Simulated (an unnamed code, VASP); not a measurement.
# Cross-check of NbGe2N4 (NbGe2N4 monolayer) between VASP and the unnamed code

Wanted: the spread between two codes on one cell, functional and k mesh. Of the first pair: The structure shown is the start of the unnamed-code relaxation below; VASP solves that cell, so the two are compared at the walk's first step.

Method: plane waves, with VASP 6.6.1 beside it; PBE with D3(BJ), in the unnamed code.

**1. The structure**

The cell holds 7 atoms: 4 N, 2 Ge and 1 Nb. Cell: a = 3.020 Å, b = 3.020 Å, c = 45.826 Å, α = 90.0°, β = 90.0°, γ = 120.0°. Vacuum lies along c.

Coordinates:

```xyz
7
Lattice="3.0200 0.0000 0.0000 -1.5100 2.6154 0.0000 0.0000 0.0000 45.8257" Properties=species:S:1:pos:R:3
N     0.0000    0.0000   19.2000
N     0.0000    1.7436   21.6278
N     0.0000    1.7436   24.1979
N     0.0000    0.0000   26.6257
Ge    0.0000    1.7436   19.7878
Ge    0.0000    1.7436   26.0379
Nb    0.0000    0.0000   22.9128
```

**2. The unnamed code: relaxation, PBE with D3(BJ)**

The unnamed code runs on its PAW soft_1 files.

The two programs are compared at the cell with which this relaxation starts, whose forces are those of its first step.

input.yaml reads:

```yaml
crystal:
  lattice:
    - [3.02, 0.0, 0.0]
    - [-1.51, 2.6153967194, 0.0]
    - [0.0, 0.0, 45.8256820729]
  atoms:
    - { symbol: "N", position: [0.0, 0.0, 0.4189790338] }
    - { symbol: Ge, position: [0.3333333333, 0.6666666667, 0.4318051195] }
    - { symbol: "N", position: [0.3333333333, 0.6666666667, 0.471957277] }
    - { symbol: Nb, position: [0.0, 0.0, 0.5], spin: 1.0 }
    - { symbol: "N", position: [0.3333333333, 0.6666666667, 0.528042723] }
    - { symbol: Ge, position: [0.3333333333, 0.6666666667, 0.5681948805] }
    - { symbol: "N", position: [0.0, 0.0, 0.5810209662] }
  periodic: [true, true, false]
magnetization:
  spin_polarized: true
kpoints:
  mp_grid: { grid: [12, 12, 1] }
hamiltonian:
  xc: pbe
  dispersion: d3bj
  pseudopotentials: { kind: paw, paw: { folder: soft_1 } }
scf:
  occupations: { method: fermi_dirac, width: 0.05 }
  convergence: { dr2_threshold: 1.0e-09 }
relax:
  f_tol: 0.004
  max_steps: 90
  cell: {}
output:
  write_potential: true
  write_density: true
  volumetric_format: npy
```

Started as:

```console
dft run input.yaml --threads 4 --pin off --max-ram 6144MiB --backend cpu --events-out ev --progress --plain --runs-dir out
```

Numbers of over 12 decimals in the logs are rounded to 6 here.

What it wrote:

```text
Warning: relax.cell: scf.convergence.dr2_threshold = 1e-9 eV is looser than the 2.30525231843e-10 eV advised for a relaxation that steers and ends on the stress (1e-10 eV for each atom of the cell: 7, times the square of relax.cell.stress_2d_tol = 0.05 N/m over 17.4 Å (the atoms' height at the walk's start and 5 Å past either face), 2.869e-2 GPa, over a crystal's default 0.05). What an SCF threshold leaves in a stress goes as its square root, and in the free energy as the threshold itself, and one threshold admits the most on a small cell: [figures from the program's tests cut] Set scf.convergence.dr2_threshold to 2.30525231843e-10 eV or tighter. [rest of the remark cut]
Engine: dft, aarch64-unknown-linux-gnu
Pseudopotentials: kind: paw
Pseudopotential: N, paw, valence charge 5, recommended cutoff 420 eV (normal), soft_1/N.paw
Pseudopotential: Ge, paw, valence charge 14, recommended cutoff 420 eV (normal), soft_1/Ge.paw
Pseudopotential: Nb, paw, valence charge 13, recommended cutoff 420 eV (normal), soft_1/Nb.paw
Functional definition: PBE
  parameter kappa = 0.804
  parameter beta = 0.066725
  exchange = pbe_x(kappa = kappa, mu = beta*pi^2/3)
  correlation = pbe_c(beta = beta)
Crystal: 7 atoms, lattice volume = 361.954 Å³
Basis set: ecut = 420 eV, 6933 PW (Γ), exchange–correlation on 48×48×640 points (8 copies of the dense FFT grid, shifted against one another)
Bands: 38, of which v1, the nominal top of the filled ones, is band 31 counted from 1 (30 counted from 0)
Symmetry: 12 space group operations
Space group: P-6m2 (ITA 187), of the structure as read, at distance tolerance 7.1e-5 Å
Magnetic group: BNS 187.209 (UNI 1439), of the structure as read, at distance tolerance 7.1e-5 Å
k-points: 19 of 144 (time reversal used)
Non-local potential: N, projectors of the file, l = 0: 2, l = 1: 2, l = 2: 1
Non-local potential: Ge, projectors of the file, l = 0: 2, l = 1: 2, l = 2: 3, l = 3: 1
Non-local potential: Nb, projectors of the file, l = 0: 3, l = 1: 2, l = 2: 2, l = 3: 1
PAW form: soft (Blöchl's): semilocal exchange-correlation on the pseudo side does not see the compensation charge
PAW one-centre angular grid: N, 110 points (default); XC on 64 Gauss nodes
PAW one-centre angular grid: Ge, 590 points (default); XC on 64 Gauss nodes
PAW one-centre angular grid: Nb, 590 points (default); XC on 64 Gauss nodes
Initial density: superposition of atomic densities (neutral atoms: chi_scale 0, normalization atom)
Starting moments: Σ|m| = 1 μB on 1 of 7 sites
Initial wavefunctions: pseudopotential atomic-orbital guess
Functional: x = pbe(κ = 0.804, μ = 0.219515), c = pbe(β = 0.066725)
SCF iter   1: F=—  HF=-14689.469090 eV  |F-HF|=—  |Δ(HF+E_count)|=         —  Δρ=4.35e-2 (↑4.35e-2 ↓4.33e-2)  dr2=3.16e1  dr2_m=3.88e-2  M=0.888 μB ∫|m|=0.921 μB  β_m=0.30  ethr=3.10e-3  ⟨swp⟩=15.1  Hψ=10156  notcnv=0  defer=1
Mixer restart at iter 1: flushing history
preconditioner: auto → Resta (q_TF=auto, 2.028 Å⁻¹)  ε∞=1.6  [insulator: Δε(μ)=0.128 eV  Ē_g=19.389 eV  σ=0.050 eV  W_gap=0.55  n_scr=28 (ndim 8)  ℏωp=15.0 eV  f_vac=0.759  D(μ)=1.42/eV (n_scr^D=12)  ε∞_Penn≈1.6  vacuum switching on, ρ_ref=2.7e-2 e/Å³]
spin=Collinear: Resta preconditioning applied to the charge; magnetization (m = ρ↑ − ρ↓) channel mixes plain (no charge-response kernel on spin).
SCF iter   2: F=—  HF=-14682.464216 eV  |F-HF|=—  |Δ(HF+E_count)|=    7.00e0  Δρ=1.41e-2 (↑1.40e-2 ↓1.41e-2)  dr2=2.65e0  dr2_m=1.57e-2  M=0.766 μB ∫|m|=0.816 μB  β_m=0.34  ethr=3.10e-3  ⟨swp⟩=4.9  Hψ=4518  notcnv=0  defer=61
preconditioner: auto → LDOS  [metal: Δε(μ)=0.072 eV  Ē_g=17.825 eV  σ=0.050 eV  W_gap=0.34  n_scr=28 (ndim 8)  ℏωp=14.2 eV  f_vac=0.763  D(μ)=2.04/eV (n_scr^D=14)]
spin=Collinear: LDOS preconditioning applied to the charge; magnetization (m = ρ↑ − ρ↓) channel mixes plain (no charge-response kernel on spin).
SCF iter   3: F=—  HF=-14681.897826 eV  |F-HF|=—  |Δ(HF+E_count)|=   5.66e-1  Δρ=7.81e-3 (↑7.69e-3 ↓7.81e-3)  dr2=5.73e-1  dr2_m=6.00e-3  M=0.746 μB ∫|m|=0.793 μB  β_m=0.58  ethr=3.10e-3  ⟨swp⟩=3.1  Hψ=3131  notcnv=0  defer=61
SCF iter   4: F=—  HF=-14681.861765 eV  |F-HF|=—  |Δ(HF+E_count)|=   3.61e-2  Δρ=1.57e-3 (↑1.57e-3 ↓1.52e-3)  dr2=1.77e-2  dr2_m=6.05e-4  M=0.772 μB ∫|m|=0.803 μB  β_m=0.63  ethr=9.39e-4  ⟨swp⟩=5.1  Hψ=3645  notcnv=0  defer=62
[...]
iter 1 solved again at ethr=7.55e-8 eV; its pass at ethr=3.10e-3 eV (dr2=4.61e-5 eV) is discarded
SCF iter   1: F=—  HF=-14682.025819 eV  |F-HF|=—  |Δ(HF+E_count)|=         —  Δρ=4.72e-6 (↑4.72e-6 ↓4.55e-6)  dr2=1.23e-8  dr2_m=8.31e-11  M=0.741 μB ∫|m|=0.771 μB  β_m=0.65  ethr=7.55e-8  ⟨swp⟩=7.6  Hψ=17997  notcnv=0
spin=Collinear: LDOS preconditioning applied to the charge; magnetization (m = ρ↑ − ρ↓) channel mixes plain (no charge-response kernel on spin).
SCF iter   2: F=—  HF=-14682.025979 eV  |F-HF|=—  |Δ(HF+E_count)|=   1.59e-4  Δρ=1.73e-6 (↑1.73e-6 ↓1.66e-6)  dr2=5.44e-9  dr2_m=2.40e-11  M=0.741 μB ∫|m|=0.771 μB  β_m=0.44  ethr=2.02e-11  ⟨swp⟩=6.1  Hψ=5804  notcnv=0
SCF iter   3: F=—  HF=-14682.025987 eV  |F-HF|=—  |Δ(HF+E_count)|=   8.26e-6  Δρ=1.33e-6 (↑1.33e-6 ↓1.28e-6)  dr2=9.67e-10  dr2_m=1.25e-11  M=0.741 μB ∫|m|=0.771 μB  β_m=0.60  ethr=8.93e-12  ⟨swp⟩=2.9  Hψ=2751  notcnv=0
SCF iter   4: F=-14682.026010 eV  HF=-14682.026007 eV  |F-HF|=2.41e-6  |Δ(HF+E_count)|=   2.03e-5  Δρ=2.63e-7 (↑2.63e-7 ↓2.55e-7)  dr2=8.61e-11  dr2_m=1.91e-12  M=0.741 μB ∫|m|=0.771 μB  ethr=1.58e-12  ⟨swp⟩=15.7  Hψ=13579  notcnv=0
SCF 9 converged in 4 iterations: F = -14682.026010 eV  dr2 = 8.61e-11
relax step   9: F+E_penalty+E_count = -14682.02600959 eV  Δ(F+E_penalty+E_count) = -9.452e-5 eV  max|allowed force component| = 7.919e-4 eV/Å  Δτ_max = 0.0000 Å  P = +0.011 N/m  Ω = 371.708 Å³  fix = [c, alpha, beta]  reactions: c +0.000 N/m  stress off target by 1.08e-2 N/m on what of the cell is left free  SCF on the basis re-selected at this cell (its energy is not comparable with the rows above)  (4 SCF iters)
basis re-selected at this cell: Δ(F+E_penalty+E_count) = -9.452e-5 eV, ΔP = +0.001 N/m vs the last step (what re-selecting the basis moved, of the pressure what is left beyond the Pulay correction that the steps carried, after the strain that the cell walked since its last selection, with what the two solves' SCF thresholds leave and, on support functions, any second-order correction that the steps lacked; it is no m [...]
WARN: The output density's exchange-correlation potential varies sharply where the density is thin. Do not read a vacuum level from v_tot or v_xc, or from such a field of the output density. On a cell that repeats whose density bears no net charge and no dipole along the vacuum's axis use v_es (v_loc + v_h of the components); under efield.dipole_correction with no amplitude use v_es + v_field, which holds any externa [...]
SCF converged after 4 iterations
Magnetization: 0.7413 μB (30.8706 up, 30.1294 down)
Absolute magnetization: 0.7701 μB (∫|ρ↑−ρ↓|, with the PAW one-centre terms)
Spin contamination: 0.0035 ħ² per cell (⟨S²⟩ above its minimum at these occupations)
Per-site moments (μB) at R_I (Å): [(0.00581162, 0.771513), (0.00311215, 0.771513), (0.000201693, 0.773092), (0.316111, 0.885028), (0.000201693, 0.773092), (0.00311215, 0.771513), (0.00581162, 0.771513)]
Free energy (F): -14682.026010 eV
Harris-Foulkes:  -14682.026007 eV  (|F-HF|=2.41e-6)
Internal energy: -14682.009964 eV  (E = F + TS)
E sigma→0 (E₀):  -14682.017987 eV
Entropy (-TS):   -0.016045 eV (-2.292 meV/atom)
Fermi energy:    -5.573722 eV
--- Per-component energies (eV) ---
  E_band       = -1383.489376
  E_kinetic    = 1073.691216
  E_local      = -353805.338283  (includes V_loc(G=0)·N_el)
  E_nonlocal   = 678.305035
  E_hartree    = 176049.987705
  E_xc         = -545.346834
  E_vxc        = -630.787462  (∫ρ·V_xc dr)
  E_paw        = -7631.118945  (= ΣΔE_a)
  E_vpaw       = -799.340233  (= ΣTr[D̂ρ^β])
  E_aug_tail   = 0.003530  (compensation charges beyond the density's cutoff)
  E_ewald      = 169499.530468
  E_disp       = -1.723856  (pairwise vdW)
  E_smearing   = -0.016045  (= −TS)
  E_closure    = 0.000000  (closes the sum)
  Σ components = -14682.026010   (vs F -14682.026010, Δ=0.00e0)
--- Forces (eV/Å), atoms counted from 1 ---
  atom   1  N      0.00000000    -0.00000000     0.00048205
  atom   2  Ge     0.00000000     0.00000000    -0.00079192
  atom   3  N      0.00000000    -0.00000000    -0.00005554
  atom   4  Nb    -0.00000000    -0.00000000    -0.00000000
  atom   5  N      0.00000000    -0.00000000     0.00005554
  atom   6  Ge     0.00000000     0.00000000     0.00079192
  atom   7  N      0.00000000    -0.00000000    -0.00048205
  max |Σ_I F_I| component: 1.34e-15 eV/Å
--- 2D stress c σ (N/m, compression-positive) ---
        0.010806      -0.000000       0.000000
        0.000000       0.010806      -0.000000
        0.000000      -0.000000       0.000000
  P = ½ c Tr σ = 0.0108 N/m
--- Band table (eV; the first three rows and the last of 38) ---
  k-point 0 ↑: bands = [... 27 lower, -7.8364, -7.8364, -7.2799, -5.4625, -3.7587, -3.3608, -2.1466, -2.1466, ... 3 higher]
  k-point 1 ↑: bands = [... 27 lower, -8.0104, -7.9515, -7.1281, -5.2707, -3.4955, -3.4320, -2.1648, -1.9910, ... 3 higher]
  k-point 2 ↑: bands = [... 27 lower, -8.2451, -8.2243, -7.1575, -5.4669, -3.3806, -2.9896, -2.2031, -1.6487, ... 3 higher]
  k-point 18 ↓: bands = [... 27 lower, -9.0020, -7.6422, -7.0260, -5.0391, -3.0493, -1.4145, -1.3997, -0.6586, ... 3 higher]
  the weakly bound empty levels are not read free of the cell's end (no_gap_told)
--- Relaxed structure (7 steps of the walk, 7 accepted, 2 SCFs on fresh bases) ---
  F+E_penalty+E_count = -14682.02600959 eV   max|allowed force component| = 7.919e-4 eV/Å   (the final SCF, on the basis selected at the relaxed cell)
  cell:  # Å, volume = 371.7078 Å³
    - [3.060420, 0.0, 0]
    - [-1.530210, 2.650402, 0]
    - [0, 0, 45.8256820729]
  atoms:
    - { symbol: N, position: [1.0603143754647398e-17, -5.129807328980583e-17, 0.419162] }
    - { symbol: Ge, position: [0.333333, 0.666667, 0.432544] }
    - { symbol: N, position: [0.333333, 0.666667, 0.473442] }
    - { symbol: Nb, position: [1.0573552618555e-17, -5.135725556199063e-17, 0.5] }
    - { symbol: N, position: [0.333333, 0.666667, 0.526558] }
    - { symbol: Ge, position: [0.333333, 0.666667, 0.567456] }
    - { symbol: N, position: [1.0543961482462619e-17, -5.141643783417539e-17, 0.580838] }
```

It took 2.6 min on 4 threads of Arm Neoverse V1, shared host; peak memory 0.92 GiB.

The column dr2 measures how far the density is from self-consistency, as an energy; F and HF (Harris–Foulkes) agree once it is small.

(Part 1 of 2 ends here.)

[Lines on the potential files, build, host, timing and source positions are cut from VASP's logs without a mark.]

[Logs are printed without paths, hosts, clocks, repeated set-up lines and the standing remarks that a program may print on its own settings, such as how far it seeks lower states.]

[Hosts, paths, dates, database ids (printed as entryN), source tags and the programs' standing remarks are cut or masked in the printed files.]

[VASP runs that did not converge can be left out without a line of their own.]
